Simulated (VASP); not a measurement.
Computed with PBE GGA, VASP's PBE PAW potentials (set 64) (plane waves; VASP).

VASP ran on this input.

**INCAR**
```
SYSTEM = VN
PREC = Accurate; ENCUT = 600; LREAL = F
LASPH = T
EDIFF = 1E-7; NELM = 100; ALGO = Normal
LMAXMIX = 4
ISMEAR = 1; SIGMA = 0.1
GGA = PE
ISIF = 2
LWAVE = F; LCHARG = F
```

File POSCAR:
```
VN
2.9133470
 -0.0017677642   0.7071056683   0.7071056683
  0.7071056683  -0.0017677642   0.7071056683
  0.7053379041   0.7053379041   0.0000000000
V N
1 1
Cart
  0.0000000000   0.0000000000   0.0000000000
  0.7053379041   0.7053379041   0.7071056683
```

### KPOINTS
```
K-points
0
Gamma
14 14 14
0 0 0
```

POTCAR, in this order: V_sv N (PBE.64 set). Program: vasp_std.

The run wrote:

OUTCAR:
```
 ion  position               nearest neighbor table
   1  0.000  0.000  0.000-   2 2.06   2 2.06   2 2.06   2 2.06   2 2.06   2 2.06
   2  0.500  0.500  0.500-   1 2.06   1 2.06   1 2.06   1 2.06   1 2.06   1 2.06
  LATTYP: Found a body centered orthorhombic cell.
 ALAT       =     2.9060590588
 B/A-ratio  =     1.0050125313
 C/A-ratio  =     1.4177579572
 Subroutine PRICEL returns:
 Original cell was already a primitive cell.
 Subroutine GETGRP returns: Found  8 space group operations
The static configuration has the point symmetry D_2h.
The dynamic configuration has the point symmetry D_2h.
 Subroutine INISYM returns: Found  8 space group operations
 Subroutine IBZKPT returns following result:
 Found    428 irreducible k-points:

 Following reciprocal coordinates:
            Coordinates               Weight
  0.000000  0.000000  0.000000      1.000000
  0.071429  0.000000  0.000000      4.000000
  0.142857  0.000000  0.000000      4.000000
  0.214286  0.000000  0.000000      4.000000
  0.285714  0.000000  0.000000      4.000000
  0.357143  0.000000  0.000000      4.000000
  0.428571  0.000000  0.000000      4.000000
  0.500000  0.000000  0.000000      2.000000
  0.071429  0.071429  0.000000      2.000000
  0.142857  0.071429  0.000000      4.000000
  0.214286  0.071429  0.000000      4.000000
  0.285714  0.071429  0.000000      4.000000
  0.357143  0.071429  0.000000      4.000000
  0.428571  0.071429  0.000000      4.000000
  0.500000  0.071429  0.000000      4.000000
 -0.428571  0.071429  0.000000      4.000000
 -0.357143  0.071429  0.000000      4.000000
 -0.285714  0.071429  0.000000      4.000000
 -0.214286  0.071429  0.000000      4.000000
 -0.142857  0.071429  0.000000      4.000000
 -0.071429  0.071429  0.000000      2.000000
  0.142857  0.142857  0.000000      2.000000
  0.214286  0.142857  0.000000      4.000000
  0.285714  0.142857  0.000000      4.000000
  0.357143  0.142857  0.000000      4.000000
  0.428571  0.142857  0.000000      4.000000
  0.500000  0.142857  0.000000      4.000000
 -0.428571  0.142857  0.000000      4.000000
 -0.357143  0.142857  0.000000      4.000000
 -0.285714  0.142857  0.000000      4.000000
 -0.214286  0.142857  0.000000      4.000000
 -0.142857  0.142857  0.000000      2.000000
  0.214286  0.214286  0.000000      2.000000
  0.285714  0.214286  0.000000      4.000000
  0.357143  0.214286  0.000000      4.000000
  0.428571  0.214286  0.000000      4.000000
  0.500000  0.214286  0.000000      4.000000
 -0.428571  0.214286  0.000000      4.000000
 -0.357143  0.214286  0.000000      4.000000
 -0.285714  0.214286  0.000000      4.000000
   k-points           NKPTS =    428   k-points in BZ     NKDIM =    428   number of bands    NBANDS=     13
   number of dos      NEDOS =    301   number of ions     NIONS =      2
   total plane-waves  NPLWV =  13824
   dimension x,y,z NGX =    24 NGY =   24 NGZ =   24
   dimension x,y,z NGXF=    48 NGYF=   48 NGZF=   48
   ions per type =               1   1
   PREC   = accura    normal or accurate (medium, high low for compatibility)
   ISTART =      0    job   : 0-new  1-cont  2-samecut
   ICHARG =      2    charge: 1-file 2-atom 10-const
   ISPIN  =      1    spin polarized calculation?
   LNONCOLLINEAR =      F non collinear calculations
   LSORBIT =      F    spin-orbit coupling
   INIWAV =      1    electr: 0-lowe 1-rand  2-diag
   ENCUT  =  600.0 eV  44.10 Ry    6.64 a.u.   5.82  5.82  5.80*2*pi/ulx,y,z
   NELM   =    100;   NELMIN=  2; NELMDL= -5     # of ELM steps
   EDIFF  = 0.1E-06   stopping-criterion for ELM
   LREAL  =      F    real-space projection
...
```

**OSZICAR**
```
       N       E                     dE             d eps       ncg     rms          rms(c)
DAV:   1     0.160604249841E+03    0.16060E+03   -0.10987E+04 11133   0.175E+03
DAV:   2    -0.159955761030E+02   -0.17660E+03   -0.17089E+03 11901   0.452E+02
DAV:   3    -0.245144271442E+02   -0.85189E+01   -0.83847E+01 12177   0.101E+02
DAV:   4    -0.246532342829E+02   -0.13881E+00   -0.13849E+00 12631   0.120E+01
DAV:   5    -0.246551279181E+02   -0.18936E-02   -0.18933E-02 12438   0.124E+00    0.300E+01
DAV:   6    -0.204548569287E+02    0.42003E+01   -0.32539E+01 14402   0.739E+01    0.986E+00
DAV:   7    -0.194515558991E+02    0.10033E+01   -0.85810E+00 13014   0.375E+01    0.979E+00
DAV:   8    -0.193181544272E+02    0.13340E+00   -0.81023E-01 11935   0.137E+01    0.125E+00
DAV:   9    -0.193013811077E+02    0.16773E-01   -0.50000E-02 11874   0.341E+00    0.356E-01
DAV:  10    -0.193003135248E+02    0.10676E-02   -0.47095E-03 12441   0.905E-01    0.341E-01
DAV:  11    -0.193000045096E+02    0.30902E-03   -0.24599E-03 11223   0.683E-01    0.165E-01
DAV:  12    -0.192999517301E+02    0.52780E-04   -0.26867E-04 11233   0.240E-01    0.178E-02
DAV:  13    -0.192999541717E+02   -0.24416E-05   -0.65217E-06 12523   0.271E-02    0.151E-02
DAV:  14    -0.192999533621E+02    0.80955E-06   -0.23529E-06 11323   0.196E-02    0.107E-03
DAV:  15    -0.192999533883E+02   -0.26132E-07   -0.42760E-08  5574   0.299E-03
   1 F= -.19299953E+02 E0= -.19299998E+02  d E =0.134053E-03
```

File OUTCAR:
```
------------------------ aborting loop because EDIFF is reached ----------------------------------------
  FORCE on cell =-STRESS in cart. coord.  units (eV):
  Direction    XX          YY          ZZ          XY          YZ          ZX
  --------------------------------------------------------------------------------------
  Total       -0.0190432     -0.0190432     -0.0175139      0.0543502      0.0000000      0.0000000
  in kB       -1.7449960     -1.7449960     -1.6048538      4.9802948      0.0000000      0.0000000
  external PRESSURE =      -1.6982820 kB  Pullay stress =       0.0000000 kB
  volume of cell :       17.48
      direct lattice vectors                 reciprocal lattice vectors
    -0.005150110  2.060044177  2.060044177    -0.242107972  0.242107972  0.242713242
     2.060044177 -0.005150110  2.060044177     0.242107972 -0.242107972  0.242713242
     2.054894067  2.054894067  0.000000000     0.243321545  0.243321545 -0.242713242
  FREE ENERGIE OF THE ION-ELECTRON SYSTEM (eV)
  ---------------------------------------------------
  free  energy   TOTEN  =       -19.2999533883 eV

  energy  without entropy=      -19.3000874417  energy(sigma->0) =      -19.29999807
```
(Selected blocks of OUTCAR.)

File OUTCAR:
```
 val. band max:       11.9775016908   @ k =  -0.3571  -0.4286   0.3571

 cond. band min:      12.0057602058   @ k =  -0.2857  -0.3571   0.3571


 Fermi energy:        11.9898164645

 k-point     1 :       0.0000    0.0000    0.0000
  band No.  band energies     occupation
      1     -53.4567      2.00000
      2     -27.0928      2.00000
      3     -27.0898      2.00000
      4     -27.0871      2.00000
      5      -5.9977      2.00000
      6       9.7288      2.00000
      7       9.7478      2.00000
      8       9.7672      2.00000
      9      10.4189      2.00000
     10      10.4419      2.00000
     11      10.4662      2.00000
     12      11.5081      2.00000
     13      11.5082      2.00000

 k-point     2 :       0.0714    0.0000    0.0000
  band No.  band energies     occupation
      1     -53.4531      2.00000
      2     -27.1171      2.00000
      3     -27.0930      2.00000
      4     -27.0895      2.00000
      5      -5.8937      2.00000
      6       9.0040      2.00000
      7       9.1600      2.00000
      8       9.1870      2.00000
      9      10.6001      2.00000
     10      10.6267      2.00000
     11      10.8705      2.00000
     12      12.0809     -0.02652
     13      12.0846     -0.03774

 k-point     3 :       0.1429    0.0000    0.0000
  band No.  band energies     occupation
      1     -53.4430      2.00000
      2     -27.1870      2.00000
      3     -27.0994      2.00000
      4     -27.0960      2.00000
      5      -5.5923      2.00000
      6       7.8062      2.00000
      7       8.2718      2.00000
      8       8.3003      2.00000
      9      10.8714      2.00000
     10      10.8960      2.00000
     11      11.3432      2.00000
     12      13.1494     -0.00000
     13      13.1527     -0.00000

 k-point     4 :       0.2143    0.0000    0.0000
  band No.  band energies     occupation
      1     -53.4285      2.00000
      2     -27.2868      2.00000
      3     -27.1085      2.00000
...
```

The compound is VN in the rock salt structure, which distorts at low temperature. This cell was strained or had an atom moved on purpose. The run is not spin-polarised, so no magnetic state was tried. VASP warned that the highest band is occupied, so more bands are needed.
